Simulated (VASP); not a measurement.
Given:

```xyz
2
Lattice="0.0000 3.3553 3.3553 3.3553 0.0000 3.3553 3.3553 3.3553 0.0000" Properties=species:S:1:pos:R:3 pbc="T T T"
Sr     0.0000     0.0000     0.0000
Te     3.3553     3.3553     3.3553
```

Method: r2SCAN meta-GGA, VASP's PBE PAW potentials (set 64) (plane waves; VASP). Run with 480 eV cut-off, 6×6×6 Γ-centred mesh, Gaussian smearing of 0.050 eV, potentials Sr_sv Te.

Energy and stress use the plane-wave basis of the starting cell.

The ions, cell shape and volume at an external pressure of 30.0 GPa are relaxed. Which structure does the run end with?

```xyz
2
Lattice="0.0000 2.9520 2.9520 2.9520 0.0000 2.9520 2.9520 2.9520 0.0000" Properties=species:S:1:pos:R:3 pbc="T T T"
Sr     0.0000     0.0000     0.0000
Te     2.9520     2.9520     2.9520
```
Space group Fm-3m (225), at a tolerance of 0.03 Å.

How do energy and volume change from the first to the last step?

The energy (σ→0) changes by +811.3 meV/atom and the volume by -31.9 %, in 16 ionic steps.

```
step  E(σ→0) (eV)  max force (eV/Å)  pressure (GPa)  volume (Å³)
----  -----------  ----------------  --------------  -----------
1        -44.5960             0.000            0.01        75.55
2        -14.9614             0.000          486.70        21.61
3        -43.8278             0.000           17.17        57.38
4        -43.4177             0.000           23.47        54.12
5        -42.9503             0.000           30.32        51.33
6        -43.0291             0.000           29.18        51.75
7        -43.0261             0.000           29.22        51.73
8        -43.0173             0.000           29.35        51.68
9        -43.0171             0.000           29.35        51.68
10       -43.0168             0.000           29.35        51.68
11       -43.0161             0.000           29.37        51.68
12       -43.0148             0.000           29.39        51.67
13       -43.0120             0.000           29.42        51.66
14       -43.0065             0.000           29.51        51.63
15       -42.9955             0.000           29.67        51.57
16       -42.9734             0.000           29.99        51.45
```

The compound is SrTe in the rock salt structure. This run relaxes it under an external pressure of 30 GPa. Symmetry was kept, so distortions that lower it aren't found. Under such pressure SrTe takes the CsCl structure, so the rock salt cell here is a metastable phase.
